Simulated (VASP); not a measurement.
# YB7 (Fm-3m) in VASP: further runs, part 2 of 2

VASP 6.6.1.

## Step 4: Single point, PBE (species swapped into the LiPt7 type (Fm-3m, No. 225))

Input file INCAR:

```
SYSTEM = YB7
PREC = Accurate
ENCUT = 520
EDIFF = 1E-6
ISMEAR = 0
SIGMA = 0.1
LREAL = .False.
LASPH = .True.
NELM = 80
ALGO = Normal
ISIF = 2
LWAVE = .False.
LCHARG = .False.
GGA = PE
NBANDS = 26
```

Input file KPOINTS:

```
regular mesh
0
Gamma
  4 4 4
  0 0 0
```

Input file POSCAR:

```
YB7
1.0
    0.0000000000      3.3389939800      3.3389939800
    3.3389939800      0.0000000000      3.3389939800
    3.3389939800      3.3389939800      0.0000000000
Y B
1 7
Direct
    0.5000000000      0.5000000000      0.5000000000
    0.0000000000      0.0000000000      0.0000000000
    0.0000000000      0.5000000000      0.0000000000
    0.5000000000      0.0000000000      0.0000000000
    0.0000000000      0.5000000000      0.5000000000
    0.5000000000      0.0000000000      0.5000000000
    0.0000000000      0.0000000000      0.5000000000
    0.5000000000      0.5000000000      0.0000000000
```

Potentials or basis: VASP PAW PBE potentials, release 64 (Y_sv, B).

Launch:

```bash
> cat potpaw_PBE.64/Y_sv/POTCAR potpaw_PBE.64/B/POTCAR > POTCAR
> mpirun -np 1 vasp_std > vasp.out
```

OUTCAR:

```text
SYSTEM = YB7
   PREC = Accurate
   ENCUT = 520
   EDIFF = 1E-6
   ISMEAR = 0
   LREAL = .False.
   LASPH = .True.
   NELM = 80
   ISIF = 2
   GGA = PE

 ion  position               nearest neighbor table
   1  0.500  0.500  0.500-   5 2.36   6 2.36   8 2.36   3 2.36   4 2.36   8 2.36   4 2.36   6 2.36
                             7 2.36   3 2.36   5 2.36   7 2.36
   2  0.000  0.000  0.000-
   3  0.000  0.500  0.000-   1 2.36   1 2.36
   4  0.500  0.000  0.000-   1 2.36   1 2.36
   5  0.000  0.500  0.500-   1 2.36   1 2.36
   6  0.500  0.000  0.500-   1 2.36   1 2.36
   7  0.000  0.000  0.500-   1 2.36   1 2.36
   8  0.500  0.500  0.000-   1 2.36   1 2.36

  LATTYP: Found a face centered cubic cell.
 ALAT       =     6.6779879600

  Lattice vectors:

 A1 = (   0.0000000000,   3.3389939800,   3.3389939800)
 A2 = (   3.3389939800,   0.0000000000,   3.3389939800)
 A3 = (   3.3389939800,   3.3389939800,   0.0000000000)

Analysis of symmetry for initial positions (statically):
=====================================================================
 Subroutine PRICEL returns:
 Original cell was already a primitive cell.

 Routine SETGRP: Setting up the symmetry group for a
 face centered cubic supercell.

 Subroutine GETGRP returns: Found 48 space group operations
 (whereof 48 operations were pure point group operations)
 out of a pool of 48 trial point group operations.

The static configuration has the point symmetry O_h .

Analysis of symmetry for dynamics (positions and initial velocities):
=====================================================================
 Subroutine PRICEL returns:
 Original cell was already a primitive cell.

 Routine SETGRP: Setting up the symmetry group for a
 face centered cubic supercell.

 Subroutine GETGRP returns: Found 48 space group operations
 (whereof 48 operations were pure point group operations)
 out of a pool of 48 trial point group operations.

The dynamic configuration has the point symmetry O_h .

 Subroutine INISYM returns: Found 48 space group operations
 (whereof 48 operations are pure point group operations),
 and found     1 'primitive' translations

----------------------------------------------------------------------------------------

                                     Primitive cell

  volume of cell :      74.4521

  direct lattice vectors                    reciprocal lattice vectors
     0.000000000  3.338993980  3.338993980    -0.149745703  0.149745703  0.149745703
     3.338993980  0.000000000  3.338993980     0.149745703 -0.149745703  0.149745703
     3.338993980  3.338993980  0.000000000     0.149745703  0.149745703 -0.149745703

  length of vectors
     4.722050571  4.722050571  4.722050571     0.259367165  0.259367165  0.259367165

  position of ions in fractional coordinates (direct lattice)
     0.500000000  0.500000000  0.500000000
     0.000000000  0.000000000  0.000000000
     0.000000000  0.500000000  0.000000000
     0.500000000  0.000000000  0.000000000
     0.000000000  0.500000000  0.500000000
     0.500000000  0.000000000  0.500000000
     0.000000000  0.000000000  0.500000000
[... 32 lines left out ...]
     0.000000000  0.000000000  0.000000000

 Subroutine IBZKPT returns following result:
 ===========================================

 Found      8 irreducible k-points:

 Following reciprocal coordinates:
            Coordinates               Weight
  0.000000  0.000000  0.000000      1.000000
  0.250000  0.000000  0.000000      8.000000
  0.500000  0.000000  0.000000      4.000000
  0.250000  0.250000  0.000000      6.000000
  0.500000  0.250000  0.000000     24.000000
 -0.250000  0.250000  0.000000     12.000000
  0.500000  0.500000  0.000000      3.000000
 -0.250000  0.500000  0.250000      6.000000
   k-points           NKPTS =      8   k-points in BZ     NKDIM =      8   number of bands    NBANDS=     26
   number of dos      NEDOS =    301   number of ions     NIONS =      8
   total plane-waves  NPLWV =  46656
   dimension x,y,z NGX =    36 NGY =   36 NGZ =   36
   dimension x,y,z NGXF=    72 NGYF=   72 NGZF=   72
   ions per type =               1   7
   NGX,Y,Z   is equivalent  to a cutoff of  12.67, 12.67, 12.67 a.u.
   NGXF,Y,Z  is equivalent  to a cutoff of  25.35, 25.35, 25.35 a.u.
 SYSTEM =  YB7
   PREC   = accura    normal or accurate (medium, high low for compatibility)
   ISTART =      0    job   : 0-new  1-cont  2-samecut
   ICHARG =      2    charge: 1-file 2-atom 10-const
   ISPIN  =      1    spin polarized calculation?
   LNONCOLLINEAR =      F non collinear calculations
   LSORBIT =      F    spin-orbit coupling
   LASPH  =      T    aspherical Exc in radial PAW
   ENCUT  =  520.0 eV  38.22 Ry    6.18 a.u.   8.78  8.78  8.78*2*pi/ulx,y,z
   NELM   =     80;   NELMIN=  2; NELMDL= -5     # of ELM steps
   EDIFF  = 0.1E-05   stopping-criterion for ELM
   LREAL  =      F    real-space projection
[... 7 lines left out ...]
   TEBEG  =    0.0;   TEEND  =   0.0 temperature during run
   PSTRESS=    0.0 pullay stress
   NELECT =      32.0000    total number of electrons
   NUPDOWN=      -1.0000    fix difference up-down
   EMIN   =  10.00;   EMAX   =-10.00  energy-range for DOS
   EFERMI =   0.00;   METHOD = LEGACY
   ISMEAR =     0;   SIGMA  =   0.10  broadening in eV -4-tet -1-fermi 0-gaus
   EFERMI_NEDOS =   21; number of points for ismear=-14 and -15
   IALGO  =     38    algorithm
   IMIX   =      4    mixing-type and parameters
     AMIX     =   0.40;   BMIX     =  1.00
     AMIX_MAG =   1.60;   BMIX_MAG =  1.00
  volume/ion in A,a.u.               =       9.31        62.80
  Fermi-wavevector in a.u.,A,eV,Ry     =   1.235471  2.334701 20.767774  1.526388
  Thomas-Fermi vector in A             =   2.370119
   LORBIT       =      0    0 simple, 1 ext, 2 COOP (PROOUT), +10 PAW based schemes
   GGA     = PE    functional components
   LHFCALC =     F    Hartree Fock is set to
   AEXX    =    0.0000 exact exchange contribution
   IVDW    =     0    specifies the selected vdW correction
   LEPSILON=     F    determine dielectric tensor
   LRPA    =     F    only Hartree local field effects (RPA)
 non-spin polarized calculation
 Gauss-broadening in eV      SIGMA  =   0.10
  energy-cutoff  :      520.00
  volume of cell :       74.45
 maximum number of plane-waves:      2044
   NGX = 17   NGY = 17   NGZ = 17

 number of electron      31.9999998 magnetization

 Free energy of the ion-electron system (eV)
  ---------------------------------------------------
  ext. energy  EPLUGINS =         0.00000000
  ---------------------------------------------------
  free energy    TOTEN  =       -38.43129882 eV

  energy without entropy =      -38.40604411  energy(sigma->0) =      -38.41867146

 E-fermi :   6.1482     XC(G=0): -11.8171

 val. band max:        6.1226359003   @ k =  -0.2500   0.5000   0.2500
 cond. band min:       6.1964247523   @ k =  -0.2500   0.2500   0.0000
 fundamental gap:      0.0737888520
 Fermi energy:         6.1481971172

 k-point     1 :       0.0000    0.0000    0.0000
  band No.  band energies     occupation
      1     -33.6767      2.00000
      2     -14.4242      2.00000
      3     -14.4242      2.00000
      4     -14.4242      2.00000
      5      -7.1890      2.00000
      6      -0.2134      2.00000
[... 221 lines left out ...]
     25      10.6324      0.00000
     26      11.0750      0.00000

------------------------ aborting loop because EDIFF is reached ----------------------------------------

  FORCE on cell =-STRESS in cart. coord.  units (eV):
  Direction    XX          YY          ZZ          XY          YZ          ZX
  --------------------------------------------------------------------------------------
  -------------------------------------------------------------------------------------
  Total        0.4934317      0.4934317      0.4934317     -0.0000000      0.0000000     -0.0000000
  in kB       10.6184391     10.6184391     10.6184391     -0.0000000      0.0000000     -0.0000000
  external PRESSURE =      10.6184391 kB  Pullay stress =       0.0000000 kB

 VOLUME and BASIS-vectors are now :
 -----------------------------------------------------------------------------
  energy-cutoff  :      520.00
  volume of cell :       74.45
      direct lattice vectors                 reciprocal lattice vectors
     0.000000000  3.338993980  3.338993980    -0.149745703  0.149745703  0.149745703
     3.338993980  0.000000000  3.338993980     0.149745703 -0.149745703  0.149745703
     3.338993980  3.338993980  0.000000000     0.149745703  0.149745703 -0.149745703

 POSITION                                       TOTAL-FORCE (eV/Angst)
 -----------------------------------------------------------------------------------
      3.33899      3.33899      3.33899        -0.000000      0.000000     -0.000000
      0.00000      0.00000      0.00000         0.000000     -0.000000      0.000000
      1.66950      0.00000      1.66950         0.000000     -0.000000     -0.000000
      0.00000      1.66950      1.66950         0.000000      0.000000      0.000000
      3.33899      1.66950      1.66950         0.000000     -0.000000      0.000000
      1.66950      3.33899      1.66950         0.000000     -0.000000      0.000000
      1.66950      1.66950      0.00000        -0.000000     -0.000000      0.000000
      1.66950      1.66950      3.33899         0.000000     -0.000000      0.000000
 -----------------------------------------------------------------------------------
    total drift:                                0.000000      0.000000     -0.000000

  FREE ENERGIE OF THE ION-ELECTRON SYSTEM (eV)
  ---------------------------------------------------
  free  energy   TOTEN  =       -38.4312988195 eV

  energy  without entropy=      -38.4060441079  energy(sigma->0) =      -38.41867146
```

Wall time 15 s (1 thread of AMD EPYC 9R45 (Zen 5), shared host); peak memory 0.18 GiB.

What came out:

| Item | Value |
| --- | --- |
| Free energy | -38.4313 eV |
| Pressure | 1.1 GPa |
| Band gap on the k mesh | none (metal or under the smearing width) |

Levels at points of the mesh, in eV from the Fermi level:
```csv
k point,band 14,band 15,band 16,band 17,band 18,band 19
"(0.00, 0.00, 0.00)",-2.75,-2.75,-1.80,-1.80,-1.80,3.78
"(0.50, 0.00, 0.00)",-2.87,0.18,0.18,0.34,0.91,2.24
"(0.50, 0.50, 0.00)",0.29,0.33,0.33,0.36,0.36,0.43
```

Caveat: the k mesh is coarse (spacing up to 0.41 Å⁻¹), so the values aren't converged.

## Step 5: Single point, PBE

Input file INCAR:

```
SYSTEM = YB7
ALGO = Normal
EDIFF = 1E-6
ENCUT = 520
GGA = PE
ISIF = 2
ISMEAR = 0
LASPH = .True.
LCHARG = .False.
LREAL = .False.
LWAVE = .False.
NBANDS = 26
NELM = 60
PREC = Accurate
SIGMA = 0.1
```

Input file KPOINTS:

```
k-points
0
Gamma
  10 10 10
  0 0 0
```

POSCAR: that of step 4 with these lines changed.

```diff
@@ -2,5 +2,5 @@
 1.0
-    0.0000000000      3.3389939800      3.3389939800
-    3.3389939800      0.0000000000      3.3389939800
-    3.3389939800      3.3389939800      0.0000000000
+    0.0000000000      3.3497693111      3.3497693111
+    3.3497693111      0.0000000000      3.3497693111
+    3.3497693111      3.3497693111      0.0000000000
 Y B
```

Launch:

```bash
> cat potpaw_PBE.64/Y_sv/POTCAR potpaw_PBE.64/B/POTCAR > POTCAR
> mpirun -np 1 vasp_std > vasp.out
```

It took 61 s on 1 thread of AMD EPYC 9R45 (Zen 5), shared host; peak memory 0.22 GiB.

Results (log left out):

```yaml
Free_energy: -38.9302 eV
Pressure: -0.4 GPa
Band_gap_on_the_k_mesh: none (metal or under the smearing width)
```

Levels at points of the mesh, in eV from the Fermi level:
| k point | band 13 | band 14 | band 15 | band 16 | band 17 | band 18 | band 19 | band 20 |
| --- | --- | --- | --- | --- | --- | --- | --- | --- |
| (0.00, 0.00, 0.00) | -3.17 | -2.84 | -2.84 | -1.89 | -1.89 | -1.89 | 3.67 | 3.67 |
| (0.50, 0.00, 0.00) | -2.92 | -2.92 | 0.09 | 0.09 | 0.25 | 0.85 | 2.14 | 2.14 |
| (0.50, 0.50, 0.00) | -1.43 | 0.16 | 0.26 | 0.26 | 0.28 | 0.28 | 0.33 | 0.93 |

## Step 6: Summary

| task | cell | k mesh | cutoff (eV) | mesh quality | gap on the mesh (eV) | pressure (GPa) |
| --- | --- | --- | --- | --- | --- | --- |
| single point | species swapped into the LiPt7 type (Fm-3m, No. 225) | 10 × 10 × 10 | 520 | not flagged | none | -0.4 |
| relaxation of cell and atoms | relaxed from: species swapped into the LiPt7 type (Fm-3m, No. 225) | 10 × 10 × 10 | 600 | not flagged | none | -0.1 |
| single point | species swapped into the LiPt7 type (Fm-3m, No. 225) | 4 × 4 × 4 | 520 | coarse | none | 1.1 |
| single point | as given | 10 × 10 × 10 | 520 | not flagged | none | -0.4 |

Alike in all rows: level PBE; potentials or basis VASP PAW PBE potentials, release 64 (Y_sv, B); no spin polarisation; smearing gaussian 0.1 eV.

Caveats: some runs use coarse meshes.

Absolute energies hang on the potentials; compare differences alone.
